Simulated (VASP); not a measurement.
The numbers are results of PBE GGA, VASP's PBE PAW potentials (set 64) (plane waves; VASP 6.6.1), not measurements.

A VASP calculation is set up with these files.

**INCAR**
```
# general
SYSTEM   =  Rh, (111) planes slid
PREC     =  Normal
ENCUT    =  400
LREAL    =  Auto
LASPH    =  .TRUE.
SYMPREC  =  1E-4

# electronic loop
EDIFF    =  1E-5
NELM     =  100
NELMIN   =  4
ALGO     =  Normal
LMAXMIX  =  4

# smearing
ISMEAR   =  1
SIGMA    =  0.1

# functional
GGA      =  PE

# ions
IBRION   =  2
NSW      =  0
ISIF     =  2
EDIFFG   =  -0.03

# output
LWAVE    =  .TRUE.
LCHARG   =  .FALSE.
```

**KPOINTS**
```
Automatic mesh
0
gamma
 14 14 2
0 0 0
```

### POSCAR
```
Rh, (111) planes slid
1
    2.6870060000     0.0000000000     0.0000000000
   -1.3435030000     2.3270150000     0.0000000000
    0.5038140000     0.2908770000    19.7453790000
Rh
9
Direct
 -0.0000250000  -0.0000120000   0.0001000000
  0.6388640000   0.3194320000   0.1112110000
  0.2777530000   0.6388760000   0.2223220000
  0.9166420000  -0.0416790000   0.3334330000
  0.5555310000   0.2777650000   0.4445440000
  0.1944190000   0.5972100000   0.5556560000
  0.8333080000  -0.0833460000   0.6667670000
  0.4721970000   0.2360990000   0.7778780000
  0.1110860000   0.5555430000   0.8889890000
```

POTCAR, in this order: Rh_pv (PBE.64 set). Program: vasp_std.

Output

File OSZICAR:
```
       N       E                     dE             d eps       ncg     rms          rms(c)
DAV:   1     0.168513960051E+04    0.16851E+04   -0.70416E+04 19324   0.162E+03
DAV:   2     0.621546978037E+01   -0.16789E+04   -0.16297E+04 19274   0.559E+02
DAV:   3    -0.677367177536E+02   -0.73952E+02   -0.68784E+02 20095   0.120E+02
DAV:   4    -0.694566841299E+02   -0.17200E+01   -0.16898E+01 19356   0.161E+01
DAV:   5    -0.695097524584E+02   -0.53068E-01   -0.29865E-01 19927   0.205E+00    0.307E+01
DAV:   6    -0.654501182597E+02    0.40596E+01   -0.14887E+01 18934   0.201E+01    0.119E+01
DAV:   7    -0.107721551585E+03   -0.42271E+02   -0.84069E+01 24705   0.801E+01    0.521E+01
DAV:   8    -0.711098956030E+02    0.36612E+02   -0.45649E+01 22869   0.275E+01    0.230E+01
DAV:   9    -0.664014329254E+02    0.47085E+01   -0.72952E+00 19435   0.165E+01    0.124E+01
DAV:  10    -0.656404052560E+02    0.76103E+00   -0.84552E+00 19891   0.158E+01    0.832E+00
DAV:  11    -0.657419311202E+02   -0.10153E+00   -0.28082E+00 19745   0.935E+00    0.878E+00
DAV:  12    -0.651531817116E+02    0.58875E+00   -0.10803E+00 19952   0.545E+00    0.288E+00
DAV:  13    -0.650970296493E+02    0.56152E-01   -0.14553E-01 19929   0.267E+00    0.157E+00
DAV:  14    -0.650895359459E+02    0.74937E-02   -0.20834E-02 19349   0.113E+00    0.118E+00
DAV:  15    -0.650841360219E+02    0.53999E-02   -0.31675E-02 19934   0.117E+00    0.629E-01
DAV:  16    -0.650845601779E+02   -0.42416E-03   -0.62565E-03 20007   0.509E-01    0.503E-01
DAV:  17    -0.650842317976E+02    0.32838E-03   -0.78269E-04 19310   0.230E-01    0.413E-01
DAV:  18    -0.650832916079E+02    0.94019E-03   -0.74257E-04 17892   0.193E-01    0.264E-01
DAV:  19    -0.650828393584E+02    0.45225E-03   -0.54230E-04 17088   0.146E-01    0.138E-01
DAV:  20    -0.650827400734E+02    0.99285E-04   -0.10962E-04 16345   0.615E-02    0.796E-02
DAV:  21    -0.650826934337E+02    0.46640E-04   -0.70601E-05 10847   0.488E-02    0.311E-02
DAV:  22    -0.650826860629E+02    0.73708E-05   -0.26354E-05 10353   0.275E-02
   1 F= -.65082686E+02 E0= -.65081319E+02  d E =-.410188E-02
```

**OUTCAR**
```
------------------------ aborting loop because EDIFF is reached ----------------------------------------
  FORCE on cell =-STRESS in cart. coord.  units (eV):
  Direction    XX          YY          ZZ          XY          YZ          ZX
  --------------------------------------------------------------------------------------
  Total        4.0082279      4.3138825      4.9972872     -0.2647060     -0.6023157     -1.0432406
  in kB       52.0151311     55.9816376     64.8502419     -3.4351135     -7.8163052    -13.5382262
  external PRESSURE =      57.6156702 kB  Pullay stress =       0.0000000 kB
  volume of cell :      123.46
      direct lattice vectors                 reciprocal lattice vectors
     2.687006000  0.000000000  0.000000000     0.372161432  0.214867545 -0.012661199
    -1.343503000  2.327015000  0.000000000     0.000000000  0.429735090 -0.006330598
     0.503814000  0.290877000 19.745379000     0.000000000  0.000000000  0.050644761
 POSITION                                       TOTAL-FORCE (eV/Angst)
 -----------------------------------------------------------------------------------
      1.34350      2.32702      0.00197        -0.169127     -0.097645      0.602580
      1.34350      0.77567      2.19590        -0.059058     -0.034097      0.016493
      0.00000      1.55134      4.38983        -0.035701     -0.020612     -0.011450
      1.34350      2.32702      6.58376        -0.000947     -0.000547     -0.013591
      1.34350      0.77567      8.77769         0.000000      0.000000      0.000000
     -0.00000      1.55134     10.97164         0.000947      0.000547      0.013591
      1.34350      2.32701     13.16557         0.035701      0.020612      0.011450
      1.34350      0.77567     15.35950         0.059058      0.034097     -0.016493
      0.00000      1.55134     17.55342         0.169127      0.097645     -0.602580
 -----------------------------------------------------------------------------------
    total drift:                                0.000221     -0.001346      0.009832
  FREE ENERGIE OF THE ION-ELECTRON SYSTEM (eV)
  ---------------------------------------------------
  free  energy   TOTEN  =       -65.0826860629 eV

  energy  without entropy=      -65.0785841833  energy(sigma->0) =      -65.08131877
```
(Selected blocks of OUTCAR.)

The cell is a supercell, built from Rh (fcc).
